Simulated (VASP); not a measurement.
Data:

```yaml
crystal:
  lattice:
    - [3.91096, 0.00000, 0.00000]
    - [0.00000, 3.91096, 0.00000]
    - [0.00000, 0.00000, 3.91096]
  atoms:
    - { symbol: Mn, position: [0.00000, 0.00000, 0.00000] }
    - { symbol: Pt, position: [0.00000, 0.50000, 0.50000] }
    - { symbol: Pt, position: [0.50000, 0.00000, 0.50000] }
    - { symbol: Pt, position: [0.50000, 0.50000, 0.00000] }
```

Computed with PBE GGA, VASP's PBE PAW potentials (set 64) (plane waves; VASP). Numerical set-up: 400 eV cut-off, 7×7×7 Γ-centred mesh, first-order Methfessel-Paxton smearing of 0.10 eV, potentials Mn_pv Pt.

The run has a spin-polarised start. It ends ferromagnetic. Other spin orders were not tried in this run.

**Question.** Give the stress tensor in GPa (positive for a compressed cell).

**Answer.** 
```
2.11  0.00  0.00
0.00  2.11  0.00
0.00  0.00  2.11
```
The pressure is its mean diagonal, 2.11 GPa.

The structure comes from a computed database's MnPt3 entry (Pm-3m); how it stands against other phases isn't given here. The cell was not relaxed at this level.
